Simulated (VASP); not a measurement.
Crystal: CsNbCl2.

```
Cs Nb Cl
1.0
     4.05910    0.00000    0.00000
     0.00000    4.05910    0.00000
     0.00000    0.00000    8.17185
Cs Nb Cl
1 1 2
Direct
  0.50000 0.50000 0.50000
  0.50000 0.50000 0.00000
  0.00000 0.00000 0.75791
  0.00000 0.00000 0.24209
```

The cell was built by a generator and needn't be a form met in nature.

The cell isn't the ideal one: species swapped into the Er2GaCu type (P4/mmm, No. 123).

| Quantity | Value |
| --- | --- |
| Program | VASP 6.6.1 |
| Task | relaxation of cell and atoms |
| Functional | PBE |
| Potentials or basis | VASP PAW PBE potentials, release 64 (Cs_sv, Nb_sv, Cl) |
| Cutoff | 600 eV |
| k mesh | 4 × 4 × 2 |
| Occupations | gaussian, width 0.1 eV |
| Spin | no spin polarisation |

At the start: pressure -5.1 GPa; volume 33.66 Å³/atom.

Task: How do energy, volume and symmetry change on relaxing?

Result: Over 9 steps the energy falls by 476.5 meV/atom and the volume is 23.62 Å³/atom (-29.8 %); space group P4/mmm (No. 123, to 0.05 Å).

Step by step:
```csv
step,energy change (eV),largest force (eV/Å),pressure (GPa),volume (Å³)
1,0.0000,0.7420,-5.15,134.64
2,-0.7025,1.0631,-3.86,114.61
3,-1.0804,1.5249,0.40,97.02
4,-1.0874,1.6596,2.38,92.68
5,-1.4528,1.3054,2.62,88.68
6,-1.6472,0.6637,6.01,83.52
7,-1.8867,0.2582,-1.20,97.00
8,-1.8895,0.2903,-0.64,95.21
9,-1.9062,0.0148,-0.06,94.47
```

Final structure:
```
Cs Nb Cl
1.0
     3.38049    0.00000    0.00000
     0.00000    3.38049    0.00000
     0.00000    0.00000    8.26695
Cs Nb Cl
1 1 2
Direct
  0.50000 0.50000 0.50000
  0.50000 0.50000 0.00000
  0.00000 0.00000 0.82131
  0.00000 0.00000 0.17869
```

Caveat: the k mesh is coarse (spacing up to 0.39 Å⁻¹), so the values aren't converged; the volume moved by over 15 % at a fixed basis, so the end points are rough.

Time and hardware: the PBE cell relaxation behind this (4 atoms in its input) took 3.3 min on one MPI rank of AMD EPYC 9R45 (Zen 5). Command: `mpirun -np 1 vasp_std > vasp.out`. The host was shared with other jobs, which can slow a run.
